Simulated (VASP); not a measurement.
Calculation: TPSS meta-GGA, VASP's PBE PAW potentials (set 64) (plane waves; VASP).

Input for VASP

INCAR:
```
PREC = Accurate
METAGGA = TPSS
NELM = 100
LWAVE = .FALSE.
ISIF = 3   ! ions, shape and volume
EDIFF = 1E-6
SIGMA = 0.1   ! width (eV)
LREAL = .FALSE.   ! projection in real space or not
LCHARG = .FALSE.
LASPH = .TRUE.
ISMEAR = 1
LMIXTAU = .TRUE.
NSW = 60   ! most ionic steps
EDIFFG = -0.02
IBRION = 2   ! conjugate gradients
SYSTEM = AlB2
ALGO = Normal   ! blocked Davidson
ENCUT = 520   ! plane-wave cut-off (eV)
```

KPOINTS:
```
Automatic mesh
0
Gamma
11 11 8
0 0 0
```

POSCAR:
```
AlB2
1.0
  1.4970540774  -2.5929732658   0.0000000000
  1.4970540774   2.5929732658   0.0000000000
  0.0000000000   0.0000000000   3.2763819322
Al B
1 2
Cart
  0.0000000000   0.0000000000   0.0000000000
  1.4970540774   0.8643261506   1.6381909661
  1.4970540774  -0.8643261506   1.6381909661
```

POTCAR, in this order: Al B (PBE.64 set). Program: vasp_std.

**Question.** Predict the energy per atom (σ→0), volume per atom, band gap (on the k-mesh).

**Answer.** 
```
Property                                                     Value
------------------------  ----------------------------------------
energy per atom (σ→0)                               -7.948 eV/atom
band gap (on the k-mesh)  none (metal, semimetal or under 0.01 eV)
volume per atom                                       8.51 Å³/atom
```

**OSZICAR**
```
...
   2 F= -.23843807E+02 E0= -.23843630E+02  d E =-.185830E-03
       N       E                     dE             d eps       ncg     rms          rms(c)
DAV:   1    -0.238439767738E+02   -0.16935E-03   -0.17418E-03  1712   0.511E-01    0.347E-02
DAV:   2    -0.238440065624E+02   -0.29789E-04   -0.71562E-05  1664   0.625E-02    0.150E-02
DAV:   3    -0.238440064017E+02    0.16076E-06   -0.10701E-05  1488   0.265E-02    0.704E-03
DAV:   4    -0.238440093836E+02   -0.29819E-05   -0.50087E-06  1480   0.191E-02    0.281E-03
DAV:   5    -0.238440092939E+02    0.89731E-07   -0.74841E-07   776   0.817E-03
   3 F= -.23844009E+02 E0= -.23843783E+02  d E =-.388087E-03
```

The compound is AlB2 in the AlB2 type structure. This run relaxes it. Symmetry was kept, so distortions that lower it aren't found. The electron count is odd and the run is not spin-polarised, which forces a metal.
